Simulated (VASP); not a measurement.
# ZrF6 (Fm-3m) in VASP: further runs

ZrF6 is run at these levels: PBE; tasks: single point, relaxation of volume and atoms at fixed shape.

Program: VASP 6.6.1. These are calculated values, not measurements. Logs are shortened: lines on timing, memory, paths and dates and some standing lists are left out, and cuts for length are marked.

### Step 1. The cell of the first run

It takes space group Fm-3m (No. 225, cubic). The conventional cell has a = 8.151 Å, b = 8.151 Å, c = 8.151 Å, α = 90.00°, β = 90.00°, γ = 90.00°. Within 2.7 Å of Zr (site symmetry m-3m) lie 6 F at 2.02 Å. F (site symmetry 4mm) has 1 Zr at 2.02 Å within 2.7 Å.

### Step 2. Single point, PBE

Contents of INCAR:

```
SYSTEM = ZrF6
PREC = Accurate
ENCUT = 520
EDIFF = 1E-6
ISMEAR = -1
SIGMA = 0.02
LREAL = .FALSE.
LASPH = .TRUE.
NELM = 100
ALGO = Normal
ISIF = 2
LWAVE = .FALSE.
LCHARG = .FALSE.
GGA = PE
NBANDS = 36
```

Contents of KPOINTS:

```
regular mesh
0
G
  5 5 5
  0 0 0
```

Contents of POSCAR:

```
ZrF6
1.0
    0.0000000000      4.0755734070      4.0755734070
    4.0755734070      0.0000000000      4.0755734070
    4.0755734070      4.0755734070      0.0000000000
Zr F
1 6
Direct
    0.0000000000      0.0000000000      0.0000000000
    0.7515922890      0.2484077110      0.2484077110
    0.2484077110      0.7515922890      0.7515922890
    0.2484077110      0.7515922890      0.2484077110
    0.7515922890      0.2484077110      0.7515922890
    0.2484077110      0.2484077110      0.7515922890
    0.7515922890      0.7515922890      0.2484077110
```

Potentials or basis: VASP PAW PBE potentials, release 64 (Zr_sv, F).

The run is started by

```
cat potpaw_PBE.64/Zr_sv/POTCAR potpaw_PBE.64/F/POTCAR > POTCAR
mpirun -np 1 vasp_std > vasp.out
```

OUTCAR:

```text
SYSTEM = ZrF6
   PREC = Accurate
   ENCUT = 520
   EDIFF = 1E-6
   ISMEAR = -1
   LREAL = .FALSE.
   LASPH = .TRUE.
   NELM = 100
   ISIF = 2
   GGA = PE

 ion  position               nearest neighbor table
   1  0.000  0.000  0.000-   2 2.02   3 2.02   4 2.02   5 2.02   6 2.02   7 2.02
   2  0.752  0.248  0.248-   1 2.02
   3  0.248  0.752  0.752-   1 2.02
   4  0.248  0.752  0.248-   1 2.02
   5  0.752  0.248  0.752-   1 2.02
   6  0.248  0.248  0.752-   1 2.02
   7  0.752  0.752  0.248-   1 2.02

  LATTYP: Found a face centered cubic cell.
 ALAT       =     8.1511468140

  Lattice vectors:

 A1 = (   0.0000000000,   4.0755734070,   4.0755734070)
 A2 = (   4.0755734070,   0.0000000000,   4.0755734070)
 A3 = (   4.0755734070,   4.0755734070,   0.0000000000)

Analysis of symmetry for initial positions (statically):
=====================================================================
 Subroutine PRICEL returns:
 Original cell was already a primitive cell.

 Routine SETGRP: Setting up the symmetry group for a
 face centered cubic supercell.

 Subroutine GETGRP returns: Found 48 space group operations
 (whereof 48 operations were pure point group operations)
 out of a pool of 48 trial point group operations.

The static configuration has the point symmetry O_h .

Analysis of symmetry for dynamics (positions and initial velocities):
=====================================================================
 Subroutine PRICEL returns:
 Original cell was already a primitive cell.

 Routine SETGRP: Setting up the symmetry group for a
 face centered cubic supercell.

 Subroutine GETGRP returns: Found 48 space group operations
 (whereof 48 operations were pure point group operations)
 out of a pool of 48 trial point group operations.

The dynamic configuration has the point symmetry O_h .

 Subroutine INISYM returns: Found 48 space group operations
 (whereof 48 operations are pure point group operations),
 and found     1 'primitive' translations

----------------------------------------------------------------------------------------

                                     Primitive cell

  volume of cell :     135.3930

  direct lattice vectors                    reciprocal lattice vectors
     0.000000000  4.075573407  4.075573407    -0.122682123  0.122682123  0.122682123
     4.075573407  0.000000000  4.075573407     0.122682123 -0.122682123  0.122682123
     4.075573407  4.075573407  0.000000000     0.122682123  0.122682123 -0.122682123

  length of vectors
     5.763731187  5.763731187  5.763731187     0.212491671  0.212491671  0.212491671

  position of ions in fractional coordinates (direct lattice)
     0.000000000  0.000000000  0.000000000
     0.751592289  0.248407711  0.248407711
     0.248407711  0.751592289  0.751592289
     0.248407711  0.751592289  0.248407711
     0.751592289  0.248407711  0.751592289
     0.248407711  0.248407711  0.751592289
     0.751592289  0.751592289  0.248407711

  ion indices of the primitive-cell ions
   primitive index   ion index
                 1           1
                 2           2
                 3           3
                 4           4
                 5           5
                 6           6
                 7           7

----------------------------------------------------------------------------------------

 KPOINTS: regular mesh

Automatic generation of k-mesh.
 Grid dimensions read from file:
 generate k-points for:    5    5    5

 Generating k-lattice:

  Cartesian coordinates                     Fractional coordinates (reciprocal lattice)
    -0.024536425  0.024536425  0.024536425     0.200000000  0.000000000  0.000000000
     0.024536425 -0.024536425  0.024536425     0.000000000  0.200000000  0.000000000
     0.024536425  0.024536425 -0.024536425     0.000000000  0.000000000  0.200000000

  Length of vectors
     0.042498334  0.042498334  0.042498334

  Shift w.r.t. Gamma in fractional coordinates (k-lattice)
     0.000000000  0.000000000  0.000000000

 Subroutine IBZKPT returns following result:
 ===========================================

 Found     10 irreducible k-points:

 Following reciprocal coordinates:
            Coordinates               Weight
  0.000000  0.000000  0.000000      1.000000
  0.200000  0.000000  0.000000      8.000000
  0.400000  0.000000  0.000000      8.000000
  0.200000  0.200000  0.000000      6.000000
  0.400000  0.200000  0.000000     24.000000
 -0.400000  0.200000  0.000000     24.000000
 -0.200000  0.200000  0.000000     12.000000
  0.400000  0.400000  0.000000      6.000000
 -0.400000  0.400000  0.000000     12.000000
 -0.400000  0.400000  0.200000     24.000000
   k-points           NKPTS =     10   k-points in BZ     NKDIM =     10   number of bands    NBANDS=     36
   number of dos      NEDOS =    301   number of ions     NIONS =      7
   total plane-waves  NPLWV = 110592
   dimension x,y,z NGX =    48 NGY =   48 NGZ =   48
   dimension x,y,z NGXF=    96 NGYF=   96 NGZF=   96
   ions per type =               1   6
   NGX,Y,Z   is equivalent  to a cutoff of  13.84, 13.84, 13.84 a.u.
   NGXF,Y,Z  is equivalent  to a cutoff of  27.69, 27.69, 27.69 a.u.
 SYSTEM =  ZrF6
   PREC   = accura    normal or accurate (medium, high low for compatibility)
   ISTART =      0    job   : 0-new  1-cont  2-samecut
   ICHARG =      2    charge: 1-file 2-atom 10-const
   ISPIN  =      1    spin polarized calculation?
   LNONCOLLINEAR =      F non collinear calculations
   LSORBIT =      F    spin-orbit coupling
   LASPH  =      T    aspherical Exc in radial PAW
   ENCUT  =  520.0 eV  38.22 Ry    6.18 a.u.  10.72 10.72 10.72*2*pi/ulx,y,z
   NELM   =    100;   NELMIN=  2; NELMDL= -5     # of ELM steps
   EDIFF  = 0.1E-05   stopping-criterion for ELM
   LREAL  =      F    real-space projection
   EDIFFG = 0.1E-04   stopping-criterion for IOM
   NSW    =      0    number of steps for IOM
   IBRION =     -1    ionic relax: 0-MD 1-quasi-New 2-CG
   NFREE  =      0    steps in history (QN), initial steepest desc. (CG)
   ISIF   =      2    stress and relaxation
   ISYM   =      2    0-nonsym 1-usesym 2-fastsym
   POTIM  = 0.5000    time-step for ionic-motion
   TEBEG  =    0.0;   TEEND  =   0.0 temperature during run
   PSTRESS=    0.0 pullay stress
   NELECT =      54.0000    total number of electrons
   NUPDOWN=      -1.0000    fix difference up-down
   EMIN   =  10.00;   EMAX   =-10.00  energy-range for DOS
   EFERMI =   0.00;   METHOD = LEGACY
   ISMEAR =    -1;   SIGMA  =   0.02  broadening in eV -4-tet -1-fermi 0-gaus
   EFERMI_NEDOS =   21; number of points for ismear=-14 and -15
   IALGO  =     38    algorithm
   IMIX   =      4    mixing-type and parameters
     AMIX     =   0.40;   BMIX     =  1.00
     AMIX_MAG =   1.60;   BMIX_MAG =  1.00
  volume/ion in A,a.u.               =      19.34       130.53
  Fermi-wavevector in a.u.,A,eV,Ry     =   1.205056  2.277226 19.757848  1.452161
  Thomas-Fermi vector in A             =   2.340764
   LORBIT       =      0    0 simple, 1 ext, 2 COOP (PROOUT), +10 PAW based schemes
   GGA     = PE    functional components
   LHFCALC =     F    Hartree Fock is set to
   AEXX    =    0.0000 exact exchange contribution
   IVDW    =     0    specifies the selected vdW correction
   LEPSILON=     F    determine dielectric tensor
   LRPA    =     F    only Hartree local field effects (RPA)
 non-spin polarized calculation
  energy-cutoff  :      520.00
  volume of cell :      135.39
 maximum number of plane-waves:      3695
 NGX is ok and might be reduce to    48
   NGX = 21   NGY = 21   NGZ = 21

 number of electron      53.9999982 magnetization

 Free energy of the ion-electron system (eV)
  ---------------------------------------------------
  ext. energy  EPLUGINS =         0.00000000
  ---------------------------------------------------
  free energy    TOTEN  =       -35.19338269 eV

  energy without entropy =      -35.17090710  energy(sigma->0) =      -35.18214490

 E-fermi :  -4.9592     XC(G=0):  -7.4112

 val. band max:       -4.9836083529   @ k =   0.4000   0.0000   0.0000
 cond. band min:      -4.9434945293   @ k =  -0.2000   0.2000   0.0000
 fundamental gap:      0.0401138236
 Fermi energy:        -4.9591625649

 k-point     1 :       0.0000    0.0000    0.0000
  band No.  band energies     occupation
      1     -50.7872      2.00000
      2     -29.3691      2.00000
      3     -29.3691      2.00000
      4     -29.3691      2.00000
      5     -24.6392      2.00000
      6     -24.4765      2.00000
[... 28 lines left out ...]
     35       7.7789      0.00000
     36      10.8660      0.00000

 k-point     2 :       0.2000    0.0000    0.0000
  band No.  band energies     occupation
      1     -50.7871      2.00000
      2     -29.3717      2.00000
      3     -29.3684      2.00000
      4     -29.3684      2.00000
      5     -24.6024      2.00000
      6     -24.4940      2.00000
[... 28 lines left out ...]
     35       7.6589      0.00000
     36       9.5014      0.00000

 k-point     3 :       0.4000    0.0000    0.0000
  band No.  band energies     occupation
      1     -50.7871      2.00000
      2     -29.3760      2.00000
      3     -29.3673      2.00000
      4     -29.3673      2.00000
      5     -24.5358      2.00000
      6     -24.5210      2.00000
[... 28 lines left out ...]
     35       6.5217      0.00000
     36       9.7644      0.00000
[... 196 lines left out ...]
 k-point     9 :      -0.4000    0.4000    0.0000
  band No.  band energies     occupation
      1     -50.7871      2.00000
      2     -29.3715      2.00000
      3     -29.3714      2.00000
      4     -29.3693      2.00000
      5     -24.6095      2.00000
      6     -24.4911      2.00000
[... 28 lines left out ...]
     35       6.8507      0.00000
     36       7.3892      0.00000

 k-point    10 :      -0.4000    0.4000    0.2000
  band No.  band energies     occupation
      1     -50.7871      2.00000
      2     -29.3725      2.00000
      3     -29.3706      2.00000
      4     -29.3689      2.00000
      5     -24.5825      2.00000
      6     -24.5167      2.00000
[... 28 lines left out ...]
     35       6.9181      0.00000
     36       7.6291      0.00000

------------------------ aborting loop because EDIFF is reached ----------------------------------------

  FORCE on cell =-STRESS in cart. coord.  units (eV):
  Direction    XX          YY          ZZ          XY          YZ          ZX
  --------------------------------------------------------------------------------------
  -------------------------------------------------------------------------------------
  Total        0.0348592      0.0348592      0.0348592      0.0000000     -0.0000000      0.0000000
  in kB        0.4125069      0.4125069      0.4125069      0.0000000     -0.0000000      0.0000000
  external PRESSURE =       0.4125069 kB  Pullay stress =       0.0000000 kB

 VOLUME and BASIS-vectors are now :
 -----------------------------------------------------------------------------
  energy-cutoff  :      520.00
  volume of cell :      135.39
      direct lattice vectors                 reciprocal lattice vectors
     0.000000000  4.075573407  4.075573407    -0.122682123  0.122682123  0.122682123
     4.075573407  0.000000000  4.075573407     0.122682123 -0.122682123  0.122682123
     4.075573407  4.075573407  0.000000000     0.122682123  0.122682123 -0.122682123

 POSITION                                       TOTAL-FORCE (eV/Angst)
 -----------------------------------------------------------------------------------
      0.00000      0.00000      0.00000         0.000000     -0.000000     -0.000000
      2.02481      4.07557      4.07557         0.079940      0.000000     -0.000000
      6.12634      4.07557      4.07557        -0.079940      0.000000     -0.000000
      4.07557      2.02481      4.07557         0.000000      0.079940     -0.000000
      4.07557      6.12634      4.07557         0.000000     -0.079940     -0.000000
      4.07557      4.07557      2.02481         0.000000      0.000000      0.079940
      4.07557      4.07557      6.12634         0.000000      0.000000     -0.079940
 -----------------------------------------------------------------------------------
    total drift:                               -0.000000     -0.000000      0.000000

  FREE ENERGIE OF THE ION-ELECTRON SYSTEM (eV)
  ---------------------------------------------------
  free  energy   TOTEN  =       -35.1933826927 eV

  energy  without entropy=      -35.1709071046  energy(sigma->0) =      -35.18214490
```

It took 2.2 min on 1 thread of AMD EPYC, shared host; peak memory 0.29 GiB.

Results:

- Free energy: -35.1934 eV
- Pressure: 0.0 GPa
- Largest force: 0.080 eV/Å
- Band gap on the k mesh: zero (bands 27 and 28 overlap by 0.17 eV)

Forces in eV/Å, atoms in the order of the input:
```
Zr   0.000  0.000  0.000
F    0.080  0.000  0.000
F   -0.080  0.000  0.000
F    0.000  0.080  0.000
F    0.000 -0.080  0.000
F    0.000  0.000  0.080
F    0.000  0.000 -0.080
```

Levels at points of the mesh, in eV from the Fermi level:
| k point | band 23 | band 24 | band 25 | band 26 | band 27 | band 28 | band 29 | band 30 | band 31 | band 32 |
| --- | --- | --- | --- | --- | --- | --- | --- | --- | --- | --- |
| (0.00, 0.00, 0.00) | -0.08 | -0.08 | -0.08 | 0.12 | 0.12 | 0.12 | 7.22 | 7.22 | 7.22 | 8.69 |

### Step 3. Relaxation of volume and atoms at fixed shape, PBE

This run uses another cell than the first one, of 22.22 Å³/atom.

Contents of INCAR:

```
PREC = Accurate
ENCUT = 600
EDIFF = 1E-6
ISMEAR = -1
SIGMA = 0.02
LREAL = False
LASPH = True
NELM = 100
ALGO = Normal
ISIF = 8
LWAVE = False
LCHARG = False
GGA = PE
IBRION = 2
NSW = 80
EDIFFG = -0.01
```

Contents of KPOINTS:

```
Automatic mesh
0
Gamma
  5 5 5
```

Contents of POSCAR:

```
ZrF6
1.0
    0.0000000000      4.2683495000      4.2683495000
    4.2683495000      0.0000000000      4.2683495000
    4.2683495000      4.2683495000      0.0000000000
Zr F
1 6
Direct
    0.0000000000      0.0000000000      0.0000000000
    0.7638121105      0.2361878895      0.2361878895
    0.2361878895      0.7638121105      0.7638121105
    0.2361878895      0.7638121105      0.2361878895
    0.7638121105      0.2361878895      0.7638121105
    0.2361878895      0.2361878895      0.7638121105
    0.7638121105      0.7638121105      0.2361878895
```

Potentials or basis: VASP PAW PBE potentials, release 64 (Zr_sv, F).

The run is started by

```
cat potpaw_PBE.64/Zr_sv/POTCAR potpaw_PBE.64/F/POTCAR > POTCAR
mpirun -np 1 vasp_std > vasp.out
```

It took 21 min on 1 thread of AMD EPYC, shared host; peak memory 0.33 GiB.

Results (log left out):

- Free energy: -35.2585 eV
- Relaxed volume: 18.41 Å³/atom
- Relaxed cell: a = 5.669 Å, b = 5.669 Å, c = 5.669 Å, α = 60.00°, β = 60.00°, γ = 60.00°
- Space group after relaxing (to 0.1 Å): Fm-3m (No. 225)
- Energy gained by relaxing: 14.7 meV/atom
- Ionic steps: 17
- Pressure after relaxing: -0.1 GPa
- Largest force after relaxing: 0.005 eV/Å
- Band gap on the k mesh: zero (bands 27 and 28 overlap by 0.20 eV)

Forces on the atoms (eV/Å):
```
Zr   0.000  0.000  0.000
F   -0.005  0.000  0.000
F    0.005  0.000  0.000
F    0.000 -0.005  0.000
F    0.000  0.005  0.000
F    0.000  0.000 -0.005
F    0.000  0.000  0.005
```

Step by step:
| step | energy change (eV) | largest force (eV/Å) | pressure (GPa) | volume (Å³) |
| --- | --- | --- | --- | --- |
| 1 | 0.0000 | 0.2836 | 0.52 | 155.53 |
| 2 | -0.0028 | 0.1249 | -1.16 | 157.16 |
| 3 | -0.0078 | 0.0528 | -0.43 | 156.43 |
| 4 | -0.0119 | 0.0534 | -0.44 | 155.42 |
| 5 | -0.0243 | 0.0569 | -0.44 | 152.44 |
| 6 | -0.0490 | 0.0658 | -0.39 | 146.58 |
| 7 | -0.0906 | 0.0928 | -0.02 | 135.32 |
| 8 | -0.0205 | 0.0824 | 2.74 | 114.56 |
| 9 | -0.0956 | 0.1931 | 0.66 | 131.08 |
| 10 | -0.0955 | 0.1928 | 1.18 | 125.43 |
| 11 | -0.0975 | 0.1966 | 0.97 | 127.58 |
| 12 | -0.1005 | 0.1290 | 0.71 | 127.06 |
| 13 | -0.1017 | 0.0119 | 0.16 | 125.97 |
| 14 | -0.1020 | 0.0301 | 0.33 | 126.30 |
| 15 | -0.1024 | 0.0267 | 0.29 | 126.55 |
| 16 | -0.1030 | 0.0163 | 0.16 | 127.31 |
| 17 | -0.1032 | 0.0048 | -0.08 | 128.84 |

Final structure:
```
CELL_PARAMETERS angstrom
0.00000 4.00876 4.00876
4.00876 0.00000 4.00876
4.00876 4.00876 0.00000
ATOMIC_POSITIONS crystal
Zr 0.00000 0.00000 0.00000
F 0.74718 0.25282 0.25282
F 0.25282 0.74718 0.74718
F 0.25282 0.74718 0.25282
F 0.74718 0.25282 0.74718
F 0.25282 0.25282 0.74718
F 0.74718 0.74718 0.25282
```

Levels at points of the mesh, in eV from the Fermi level:
| k point | band 25 | band 26 | band 27 | band 28 | band 29 | band 30 |
| --- | --- | --- | --- | --- | --- | --- |
| (0.00, 0.00, 0.00) | -0.07 | 0.14 | 0.14 | 0.14 | 7.14 | 7.14 |

Caveat: the volume moved by over 15 % at a fixed basis, so the end points are rough.
